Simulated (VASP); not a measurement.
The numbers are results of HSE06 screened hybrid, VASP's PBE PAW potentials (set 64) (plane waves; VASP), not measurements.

A VASP calculation is set up with these files.

### POSCAR
```
Zn35O36
1
    4.9323206973    -8.5430314063     0.0000000000
    4.9323206973     8.5430314063     0.0000000000
    0.0000000000     0.0000000000    10.5847754337
Zn O
35 36
Direct
  0.2224664043   0.1117763609   0.2510422659
  0.1109679298   0.2222535040   0.0007563166
  0.2223882433   0.1115990268   0.7507356131
  0.1139918088   0.2258837967   0.5000261717
  0.2256257049   0.4461010861   0.2517722411
  0.1109732317   0.5551214019   0.0007183506
  0.2239712290   0.4452254605   0.7474877399
  0.1141088157   0.5548587924   0.5000483951
  0.2224588667   0.7773900478   0.2509778437
  0.1110652483   0.8887570314   0.0016061613
  0.2224590444   0.7773458405   0.7507221877
  0.1110440328   0.8888524555   0.5014698179
  0.5543840572   0.1105780171   0.2520976466
  0.4445493166   0.2223003477   0.0008108478
  0.5558270670   0.1112232623   0.7504701547
  0.4449126924   0.2259557867   0.5000584705
  0.5536717335   0.4461692440   0.2518006682
  0.4442904222   0.5554921887   0.9916160504
  0.5545635563   0.4452374707   0.7476165936
  0.5536310916   0.7741631370   0.2517021122
  0.4446777308   0.8889380304   0.0006822905
  0.5545393249   0.7757346941   0.7474082894
  0.4450172552   0.8856288127   0.5000161129
  0.8892575334   0.1105428698   0.2520903709
  0.7776684510   0.2221165778   0.0019780682
  0.8885779797   0.1112365430   0.7504482182
  0.7776585361   0.2222048826   0.4981705425
  0.8893259391   0.4455338943   0.2521274736
  0.7774648339   0.5551691387   0.0007650659
  0.8885680567   0.4439224508   0.7504226445
  0.7738636534   0.5549996595   0.5000381788
  0.8882023623   0.7774905149   0.2510216989
  0.7774875003   0.8888881678   0.0007268029
  0.8882255856   0.7774405319   0.7507459426
  0.7739122981   0.8857076885   0.5000157016
  0.2217543385   0.1104465244   0.4413826108
  0.1106901481   0.2210714984   0.1895734412
  0.2218891486   0.1104899623   0.9402203934
  0.1103095648   0.2211991378   0.6901810697
  0.2005838222   0.4335916529   0.4328599255
  0.1107756086   0.5563297297   0.1895474432
  0.2183159880   0.4423300796   0.9408433193
  0.1103448887   0.5556331903   0.6902374797
  0.2218077684   0.7780072283   0.4413578929
  0.1110565623   0.8888982538   0.1915150404
  0.2219526206   0.7778307492   0.9402400650
  0.1110235268   0.8887473840   0.6911382193
  0.5540364370   0.1103179978   0.4415896932
  0.4434592935   0.2211336460   0.1896036080
  0.5560159300   0.1113299835   0.9400847606
  0.4440405969   0.2212565601   0.6902151559
  0.5662511433   0.4336228094   0.4328329181
  0.4442962647   0.5554874514   0.1841183533
  0.5572959508   0.4424756717   0.9409700405
  0.4443696504   0.5553967394   0.7157060977
  0.5663007783   0.7992322422   0.4328253333
  0.4435172895   0.8891156396   0.1894976431
  0.5574173953   0.7815016149   0.9408135670
  0.4441694468   0.8894606008   0.6902326383
  0.8894034581   0.1103644249   0.4415391288
  0.7776598951   0.2222644488   0.1920894265
  0.8885264527   0.1112714220   0.9400880732
  0.7776333697   0.2221252941   0.6891552059
  0.8894927830   0.4458515973   0.4416092207
  0.7787402078   0.5564364200   0.1895885982
  0.8885436458   0.4438179893   0.9400822734
  0.7785667398   0.5557385870   0.6902460173
  0.8894819431   0.7781062087   0.4413592139
  0.7787069056   0.8890933853   0.1895304052
  0.8892519318   0.7779044685   0.9402658768
  0.7785709684   0.8894876911   0.6901948006
```

### INCAR
```
AEXX=0.25
ALGO=Normal
EDIFF=1E-5
ENCUT=400
GGA=PE
HFSCREEN=0.2
ISIF=0
ISMEAR=0
ISYM=0
LASPH=T
LCHARG=F
LHFCALC=T
LMAXMIX=4
LREAL=Auto
LWAVE=F
NELM=50
NELMIN=4
PREC=Normal
PRECFOCK=Fast
SIGMA=0.05
SYSTEM=Zn35O36
```

KPOINTS:
```
Automatic mesh
0
Gamma
1 1 1
0 0 0
```

POTCAR, in this order: Zn O (PBE.64 set). Program: vasp_gam. Read from the step before: WAVECAR.

Output of the run:

File OSZICAR:
```
       N       E                     dE             d eps       ncg     rms          rms(c)
DAV:   1    -0.400631219860E+03   -0.40063E+03   -0.23484E+01   945   0.429E+01    0.105E+01
DAV:   2    -0.400357053065E+03    0.27417E+00   -0.11456E+01   936   0.152E+01    0.352E+00
DAV:   3    -0.400430088061E+03   -0.73035E-01   -0.11967E+00   948   0.601E+00    0.212E+00
DAV:   4    -0.400453292733E+03   -0.23205E-01   -0.44852E-01   948   0.221E+00    0.186E+00
DAV:   5    -0.400472785487E+03   -0.19493E-01   -0.11625E-01  1299   0.244E+00    0.149E+00
DAV:   6    -0.400519826417E+03   -0.47041E-01   -0.13149E-01  1236   0.171E+00    0.133E+00
DAV:   7    -0.400501967867E+03    0.17859E-01   -0.70268E-02  1173   0.178E+00    0.693E-01
DAV:   8    -0.400510910563E+03   -0.89427E-02   -0.70251E-02   840   0.551E-01    0.739E-01
DAV:   9    -0.400502956961E+03    0.79536E-02   -0.41265E-02  1281   0.109E+00    0.353E-01
DAV:  10    -0.400508140892E+03   -0.51839E-02   -0.22886E-02   840   0.469E-01    0.449E-01
DAV:  11    -0.400505643996E+03    0.24969E-02   -0.25790E-02  1380   0.740E-01    0.302E-01
DAV:  12    -0.400507095153E+03   -0.14512E-02   -0.73589E-03   948   0.402E-01    0.266E-01
DAV:  13    -0.400506776132E+03    0.31902E-03   -0.15139E-02  1308   0.445E-01    0.253E-01
DAV:  14    -0.400506740929E+03    0.35204E-04   -0.32517E-03  1029   0.405E-01    0.165E-01
DAV:  15    -0.400507036839E+03   -0.29591E-03   -0.75537E-03  1182   0.295E-01    0.198E-01
DAV:  16    -0.400506681995E+03    0.35484E-03   -0.15472E-03  1074   0.354E-01    0.754E-02
DAV:  17    -0.400507026159E+03   -0.34416E-03   -0.33624E-03  1011   0.154E-01    0.140E-01
DAV:  18    -0.400506745152E+03    0.28101E-03   -0.89454E-04  1146   0.271E-01    0.430E-02
DAV:  19    -0.400506963584E+03   -0.21843E-03   -0.13686E-03   867   0.831E-02    0.954E-02
DAV:  20    -0.400506809020E+03    0.15456E-03   -0.59479E-04  1173   0.191E-01    0.306E-02
DAV:  21    -0.400506912289E+03   -0.10327E-03   -0.47827E-04   831   0.546E-02    0.609E-02
DAV:  22    -0.400506849603E+03    0.62687E-04   -0.37227E-04   849   0.119E-01    0.304E-02
DAV:  23    -0.400506885476E+03   -0.35874E-04   -0.15600E-04   804   0.450E-02    0.372E-02
DAV:  24    -0.400506868096E+03    0.17380E-04   -0.22270E-04   705   0.737E-02    0.271E-02
DAV:  25    -0.400506875111E+03   -0.70152E-05   -0.50688E-05   768   0.406E-02
   1 F= -.40050688E+03 E0= -.40050685E+03  d E =-.440824E-04
```

**OUTCAR**
```
------------------------ aborting loop because EDIFF is reached ----------------------------------------
  volume of cell :      892.02
      direct lattice vectors                 reciprocal lattice vectors
     4.932320697 -8.543031406  0.000000000     0.101372159 -0.058527234  0.000000000
     4.932320697  8.543031406  0.000000000     0.101372159  0.058527234  0.000000000
     0.000000000  0.000000000 10.584775434     0.000000000  0.000000000  0.094475316
  FREE ENERGIE OF THE ION-ELECTRON SYSTEM (eV)
  ---------------------------------------------------
  free  energy   TOTEN  =      -400.5068751115 eV

  energy  without entropy=     -400.5068310290  energy(sigma->0) =     -400.50685307

  exchange ACFDT corr.  =         0.00000000  see jH, gK, PRB 81, 115126
```
(Selected blocks of OUTCAR.)

OUTCAR:
```
 val. band max:       -0.4720208545   @ k =   0.0000   0.0000   0.0000

 cond. band min:      -0.2045412085   @ k =   0.0000   0.0000   0.0000


 Fermi energy:        -0.3382808150

 k-point     1 :       0.0000    0.0000    0.0000
  band No.  band energies     occupation
      1     -19.7621      2.00000
      2     -19.4575      2.00000
      3     -19.4253      2.00000
      4     -19.4027      2.00000
      5     -19.3809      2.00000
      6     -19.3294      2.00000
      7     -19.2659      2.00000
      8     -19.2566      2.00000
      9     -19.1992      2.00000
     10     -19.1977      2.00000
     11     -19.1799      2.00000
     12     -19.1493      2.00000
     13     -19.1463      2.00000
     14     -19.1436      2.00000
     15     -19.1357      2.00000
     16     -19.1132      2.00000
     17     -19.0965      2.00000
     18     -19.0837      2.00000
     19     -19.0747      2.00000
     20     -19.0328      2.00000
     21     -19.0159      2.00000
     22     -18.9786      2.00000
     23     -18.9780      2.00000
     24     -18.9684      2.00000
     25     -18.9615      2.00000
     26     -18.9453      2.00000
     27     -18.9336      2.00000
     28     -18.9215      2.00000
     29     -18.8929      2.00000
     30     -18.8715      2.00000
     31     -18.8466      2.00000
     32     -18.8247      2.00000
     33     -18.8060      2.00000
     34     -18.4954      2.00000
     35     -18.4904      2.00000
     36     -18.2770      2.00000
     37      -7.2338      2.00000
     38      -7.2240      2.00000
     39      -7.2237      2.00000
     40      -7.2172      2.00000
     41      -7.2162      2.00000
     42      -7.2021      2.00000
     43      -7.2009      2.00000
     44      -7.1839      2.00000
     45      -7.1829      2.00000
     46      -7.1784      2.00000
     47      -7.1744      2.00000
     48      -7.1704      2.00000
     49      -7.1570      2.00000
     50      -7.1563      2.00000
     51      -7.1535      2.00000
...
```

The supercell is sampled at Γ alone, which is coarse: total energies, pressure and levels can be off, energies of defects by several tenths of an eV.

The cell is a supercell with a defect, built from ZnO (wurtzite): vac_Zn. The cell's shape comes from a PBE relaxation. The run is not spin-polarised, so no state with unpaired spins was tried.
